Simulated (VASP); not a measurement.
Method: PBEsol GGA, VASP's PBE PAW potentials (set 64) (plane waves; VASP).

VASP ran on this input.

**KPOINTS**
```
Automatic
0
gamma
  5 5 1
```

**POSCAR**
```
MoS2
1.0
  1.5800000000  -2.7366400000   0.0000000000
  1.5800000000   2.7366400000   0.0000000000
  0.0000000000   0.0000000000  12.3000000000
Mo S
2 4
Direct
  0.3403410000   0.6933440000   0.2524090000
  0.6448400000   0.3254460000   0.7457370000
  0.3583820000   0.6632490000   0.8786400000
  0.6826850000   0.3316210000   0.3837000000
  0.6813240000   0.3472080000   0.1215150000
  0.2924280000   0.6391320000   0.6179980000
```

**INCAR**
```
SYSTEM = MoS2
PREC = Accurate
ENCUT = 300
EDIFF = 1E-6
NELM = 100
ALGO = Normal
LREAL = .FALSE.
LASPH = .TRUE.
ISMEAR = -1
SIGMA = 0.02
GGA = PS
LMAXMIX = 4
LWAVE = .FALSE.
LCHARG = .FALSE.
ISIF = 2
```

POTCAR, in this order: Mo_sv S (PBE.64 set). Program: vasp_std.

Task: What will the output report for the number of irreducible k-points (NKPTS), largest plane-wave count, number of space-group operations, FFT grid (NGX, NGY, NGZ)?

Result: 
```yaml
number of irreducible k-points (NKPTS): 13
largest_plane_wave_count: 1270
number_of_space_group_operations: 1
FFT grid (NGX, NGY, NGZ): 18 × 18 × 70
```

The structure is 2H MoS2 with its atoms displaced from their ideal sites, which leaves only the identity as a symmetry operation. The cell was not relaxed at this level.
